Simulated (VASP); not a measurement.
Calculation: exact exchange on PBE orbitals, VASP's PBE PAW potentials (set 64) (plane waves; VASP 6.6.1).

The input files of a VASP run:

### INCAR
```
AGGAC=0.0
LWAVE=F
SIGMA=0.01
AEXX=1.0
NELM=1   ! most electronic steps
LREAL=F   ! projection in real space or not
ISMEAR=0   ! Gaussian
ALDAC=0.0
ISYM=3
LCHARG=F
LHFCALC=T
ENCUT=500
EDIFF=1E-8
PRECFOCK=Normal
PREC=Normal
LASPH=T   ! aspherical one-centre terms
SYSTEM=BN
ALGO=Eigenval
GGA=PE
```

File KPOINTS:
```
Regular mesh
0
G
6 6 6
```

### POSCAR
```
BN
1
    0.0000000000     1.8312860000     1.8312860000
    1.8312860000     0.0000000000     1.8312860000
    1.8312860000     1.8312860000     0.0000000000
B N
1 1
Direct
  0.0000000000   0.0000000000   0.0000000000
  0.2500000000   0.2500000000   0.2500000000
```

POTCAR, in this order: B_GW N_GW_new (PBE.64 set). Program: vasp_std. Read from the step before: WAVECAR.

The run wrote:

OSZICAR:
```
       N       E                     dE             d eps       ncg     rms          rms(c)
EIG:   1    -0.294738595630E+02   -0.29474E+02    0.00000E+00     0   0.000E+00
   1 F= -.29473860E+02 E0= -.29473860E+02  d E =-.733350E-22
```

### OUTCAR
```
------------------------ aborting loop because EDIFF is reached ----------------------------------------
  volume of cell :       12.28
      direct lattice vectors                 reciprocal lattice vectors
     0.000000000  1.831286000  1.831286000    -0.273032175  0.273032175  0.273032175
     1.831286000  0.000000000  1.831286000     0.273032175 -0.273032175  0.273032175
     1.831286000  1.831286000  0.000000000     0.273032175  0.273032175 -0.273032175
  FREE ENERGIE OF THE ION-ELECTRON SYSTEM (eV)
  ---------------------------------------------------
  free  energy   TOTEN  =       -29.4738595630 eV

  energy  without entropy=      -29.4738595630  energy(sigma->0) =      -29.47385956

  exchange ACFDT corr.  =         0.00000000  see jH, gK, PRB 81, 115126
```
(Selected blocks of OUTCAR.)

The energy is the Hartree–Fock expression evaluated on PBE orbitals; it holds no correlation energy.

The compound is BN in the zinc blende structure. This cell is one point of a volume scan, at 1.04 of the reference volume. The k-mesh is coarse (spacing up to 0.50 per Å, 2π included), so the numbers may not be converged in it.
